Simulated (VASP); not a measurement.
Method: PBEsol GGA, VASP's PBE PAW potentials (set 64) (plane waves; VASP 6.6.1).

A VASP calculation is set up with these files.

**INCAR**
```
! general
SYSTEM =Cd
PREC   =Accurate
ENCUT  =400
LREAL  =F
LASPH  =T

! electronic loop
EDIFF  =1E-6
NELM   =100
ALGO   =Normal
LMAXMIX=4

! smearing
ISMEAR =1
SIGMA  =0.1

! functional
GGA    =PS

! ions
IBRION =2
NSW    =60
ISIF   =3
EDIFFG =-0.01

! output
LWAVE  =F
LCHARG =F
```

**POSCAR**
```
Cd
1.0
  1.4900000000  -2.5807560000   0.0000000000
  1.4900000000   2.5807560000   0.0000000000
  0.0000000000   0.0000000000   5.6200000000
Cd
2
Direct
  0.3333330000   0.6666670000   0.2500000000
  0.6666670000   0.3333330000   0.7500000000
```

### KPOINTS
```
kpoints
0
gamma
13 13 6
0 0 0
```

POTCAR, in this order: Cd (PBE.64 set). Program: vasp_std.

The resulting files:

File OSZICAR:
```
       N       E                     dE             d eps       ncg     rms          rms(c)
DAV:   1     0.142038115026E+03    0.14204E+03   -0.11702E+04  2696   0.124E+03
DAV:   2     0.243019997098E+00   -0.14180E+03   -0.13909E+03  2776   0.342E+02
DAV:   3    -0.257937596830E+01   -0.28224E+01   -0.28198E+01  3368   0.580E+01
DAV:   4    -0.258229244711E+01   -0.29165E-02   -0.29164E-02  3160   0.161E+00
DAV:   5    -0.258230041491E+01   -0.79678E-05   -0.79682E-05  3352   0.786E-02    0.445E+00
DAV:   6    -0.241900359772E+01    0.16330E+00   -0.45688E-01  2856   0.889E+00    0.357E+00
DAV:   7    -0.240693363489E+01    0.12070E-01   -0.35091E-02  3104   0.187E+00    0.193E+00
DAV:   8    -0.240499744301E+01    0.19362E-02   -0.32144E-03  2888   0.823E-01    0.952E-02
DAV:   9    -0.240501371992E+01   -0.16277E-04   -0.31675E-05  3400   0.669E-02    0.420E-02
DAV:  10    -0.240503195745E+01   -0.18238E-04   -0.15820E-05  3000   0.493E-02    0.325E-03
DAV:  11    -0.240503227292E+01   -0.31547E-06   -0.99142E-08  1752   0.327E-03
   1 F= -.24050323E+01 E0= -.24048651E+01  d E =-.240503E+01
       N       E                     dE             d eps       ncg     rms          rms(c)
DAV:   1    -0.307139651782E+01   -0.66636E+00   -0.12339E+01  2688   0.464E+01    0.534E+00
DAV:   2    -0.245564469282E+01    0.61575E+00   -0.18381E+00  2704   0.195E+01    0.146E+00
DAV:   3    -0.242338707442E+01    0.32258E-01   -0.77120E-02  3224   0.310E+00    0.112E+00
DAV:   4    -0.241648226927E+01    0.69048E-02   -0.96660E-03  2856   0.788E-01    0.180E-01
DAV:   5    -0.241637007024E+01    0.11220E-03   -0.27706E-04  3096   0.202E-01    0.611E-02
DAV:   6    -0.241640001660E+01   -0.29946E-04   -0.19507E-05  2960   0.372E-02    0.102E-02
DAV:   7    -0.241640062962E+01   -0.61303E-06   -0.19912E-06  2488   0.182E-02
   2 F= -.24164006E+01 E0= -.24163293E+01  d E =-.113684E-01
       N       E                     dE             d eps       ncg     rms          rms(c)
DAV:   1    -0.243596830137E+01   -0.19568E-01   -0.37126E-01  2688   0.827E+00    0.100E+00
DAV:   2    -0.241838152578E+01    0.17587E-01   -0.48103E-02  2696   0.310E+00    0.310E-01
DAV:   3    -0.241722764701E+01    0.11539E-02   -0.23067E-03  3064   0.580E-01    0.252E-01
DAV:   4    -0.241695227938E+01    0.27537E-03   -0.21430E-04  2928   0.117E-01    0.219E-02
DAV:   5    -0.241695066799E+01    0.16114E-05   -0.57385E-06  2976   0.247E-02    0.132E-02
DAV:   6    -0.241695162254E+01   -0.95455E-06   -0.22289E-06  1672   0.186E-02
   3 F= -.24169516E+01 E0= -.24168508E+01  d E =-.119193E-01
       N       E                     dE             d eps       ncg     rms          rms(c)
DAV:   1    -0.243420505959E+01   -0.17254E-01   -0.62677E-01  2856   0.753E+00    0.675E-01
DAV:   2    -0.242296973906E+01    0.11235E-01   -0.14075E-02  2952   0.167E+00    0.331E-01
DAV:   3    -0.241931906477E+01    0.36507E-02   -0.39981E-03  2896   0.637E-01    0.154E-01
DAV:   4    -0.241889529538E+01    0.42377E-03   -0.97238E-04  3096   0.315E-01    0.551E-02
DAV:   5    -0.241889650467E+01   -0.12093E-05   -0.70080E-05  3040   0.105E-01    0.224E-02
DAV:   6    -0.241889515712E+01    0.13475E-05   -0.86117E-06  2928   0.393E-02    0.429E-03
DAV:   7    -0.241889517800E+01   -0.20874E-07   -0.21578E-07  1472   0.545E-03
   4 F= -.24188952E+01 E0= -.24189982E+01  d E =-.194356E-02
       N       E                     dE             d eps       ncg     rms          rms(c)
DAV:   1    -0.242833717778E+01   -0.94420E-02   -0.36144E-01  2872   0.573E+00    0.516E-01
DAV:   2    -0.242177317309E+01    0.65640E-02   -0.82178E-03  2976   0.128E+00    0.254E-01
DAV:   3    -0.241965353202E+01    0.21196E-02   -0.23046E-03  2888   0.487E-01    0.119E-01
DAV:   4    -0.241940750130E+01    0.24603E-03   -0.56425E-04  3152   0.241E-01    0.422E-02
DAV:   5    -0.241940822172E+01   -0.72042E-06   -0.41020E-05  3024   0.804E-02    0.172E-02
DAV:   6    -0.241940752635E+01    0.69537E-06   -0.52214E-06  2864   0.306E-02
   5 F= -.24194075E+01 E0= -.24194188E+01  d E =-.245590E-02
       N       E                     dE             d eps       ncg     rms          rms(c)
DAV:   1    -0.241949854377E+01   -0.90322E-04   -0.34916E-03  2856   0.564E-01    0.519E-02
DAV:   2    -0.241943518983E+01    0.63354E-04   -0.82480E-05  2984   0.130E-01    0.251E-02
DAV:   3    -0.241941425375E+01    0.20936E-04   -0.22105E-05  2944   0.475E-02    0.119E-02
DAV:   4    -0.241941103647E+01    0.32173E-05   -0.55629E-06  3056   0.238E-02    0.409E-03
DAV:   5    -0.241941098594E+01    0.50535E-07   -0.40490E-07  1424   0.805E-03
   6 F= -.24194110E+01 E0= -.24194345E+01  d E =-.245936E-02
       N       E                     dE             d eps       ncg     rms          rms(c)
DAV:   1    -0.241942865792E+01   -0.17621E-04   -0.71499E-04  2848   0.255E-01    0.234E-02
DAV:   2    -0.241941488066E+01    0.13777E-04   -0.16951E-05  2984   0.587E-02    0.114E-02
DAV:   3    -0.241941085761E+01    0.40231E-05   -0.45333E-06  2768   0.215E-02    0.545E-03
DAV:   4    -0.241941060121E+01    0.25640E-06   -0.11466E-06  1576   0.110E-02
   7 F= -.24194106E+01 E0= -.24194285E+01  d E =-.245898E-02
       N       E                     dE             d eps       ncg     rms          rms(c)
DAV:   1    -0.242124292153E+01   -0.18321E-02   -0.35334E-02  2688   0.255E+00    0.306E-01
DAV:   2    -0.241957399536E+01    0.16689E-02   -0.46078E-03  2696   0.963E-01    0.936E-02
DAV:   3    -0.241946389943E+01    0.11010E-03   -0.21955E-04  3080   0.179E-01    0.755E-02
DAV:   4    -0.241943513519E+01    0.28764E-04   -0.21815E-05  2896   0.376E-02    0.591E-03
DAV:   5    -0.241943488071E+01    0.25449E-06   -0.57652E-07  1808   0.836E-03
   8 F= -.24194349E+01 E0= -.24194547E+01  d E =-.242795E-04
```

OUTCAR:
```
------------------------ aborting loop because EDIFF is reached ----------------------------------------
  FORCE on cell =-STRESS in cart. coord.  units (eV):
  Direction    XX          YY          ZZ          XY          YZ          ZX
  --------------------------------------------------------------------------------------
  Total       -0.0061982     -0.0061983      0.0055468      0.0000000      0.0000000     -0.0000000
  in kB       -0.2391731     -0.2391732      0.2140342      0.0000000      0.0000000     -0.0000000
  external PRESSURE =      -0.0881040 kB  Pullay stress =       0.0000000 kB
  volume of cell :       41.52
      direct lattice vectors                 reciprocal lattice vectors
     1.479273793 -2.562177658  0.000000000     0.338003690 -0.195146499  0.000000000
     1.479273793  2.562177658  0.000000000     0.338003690  0.195146499 -0.000000000
     0.000000000  0.000000000  5.477463817    -0.000000000  0.000000000  0.182566245
 POSITION                                       TOTAL-FORCE (eV/Angst)
 -----------------------------------------------------------------------------------
      1.47927      0.85406      1.36937        -0.000000      0.000000      0.000000
      1.47927     -0.85406      4.10810         0.000000     -0.000000      0.000000
 -----------------------------------------------------------------------------------
    total drift:                                0.000000      0.000187      0.000002
  FREE ENERGIE OF THE ION-ELECTRON SYSTEM (eV)
  ---------------------------------------------------
  free  energy   TOTEN  =        -2.4194348807 eV

  energy  without entropy=       -2.4194942209  energy(sigma->0) =       -2.41945466

 reached required accuracy - stopping structural energy minimisation
```
(Selected blocks of OUTCAR.)

CONTCAR:
```
Cd
   1.00000000000000
     1.4792737927963948   -2.5621776576269149    0.0000000000000000
     1.4792737927963948    2.5621776576269149    0.0000000000000000
     0.0000000000000000    0.0000000000000000    5.4774638171073509
  Cd
     2
Direct
     0.3333330000000032    0.6666669999999968    0.2500000000000000
     0.6666669999999968    0.3333330000000032    0.7500000000000000
```

**OUTCAR**
```
 val. band max:        3.0705269825   @ k =   0.3077   0.0000   0.0000

 cond. band min:       3.1534268283   @ k =   0.3077   0.3077   0.5000


 Fermi energy:         3.0908076364

 k-point     1 :       0.0000    0.0000    0.0000
  band No.  band energies     occupation
      1      -6.9102      2.00000
      2      -6.5946      2.00000
      3      -6.2071      2.00000
      4      -6.2071      2.00000
      5      -6.1446      2.00000
      6      -6.1446      2.00000
      7      -6.0898      2.00000
      8      -5.6712      2.00000
      9      -5.6712      2.00000
     10      -5.3685      2.00000
     11      -5.3685      2.00000
     12      -0.1108      2.00000
     13       0.2707      2.00000
     14      14.3477      0.00000
     15      17.5281      0.00000
     16      18.0339      0.00000

 k-point     2 :       0.0769   -0.0000    0.0000
  band No.  band energies     occupation
      1      -6.8459      2.00000
      2      -6.5249      2.00000
      3      -6.2330      2.00000
      4      -6.1702      2.00000
      5      -6.1495      2.00000
      6      -6.0895      2.00000
      7      -5.9664      2.00000
      8      -5.7188      2.00000
      9      -5.6928      2.00000
     10      -5.4555      2.00000
     11      -5.3660      2.00000
     12       0.1355      2.00000
     13       0.3533      2.00000
     14      14.5481      0.00000
     15      15.6375      0.00000
     16      16.8875      0.00000

 k-point     3 :       0.1538    0.0000    0.0000
  band No.  band energies     occupation
      1      -6.7168      2.00000
      2      -6.4277      2.00000
      3      -6.3064      2.00000
      4      -6.1611      2.00000
      5      -5.9868      2.00000
      6      -5.9338      2.00000
      7      -5.8757      2.00000
      8      -5.7486      2.00000
      9      -5.6404      2.00000
     10      -5.5175      2.00000
     11      -5.3631      2.00000
     12       0.6204      2.00000
     13       0.8173      2.00000
...
```

Energy and stress use the plane-wave basis of the starting cell.

The solid is elemental Cd in the hcp structure, a metal. The band edges printed in OUTCAR are only levels on the k-mesh on either side of the Fermi energy, not a band gap. This run relaxes the cell. Symmetry was kept, so distortions that lower it aren't found.
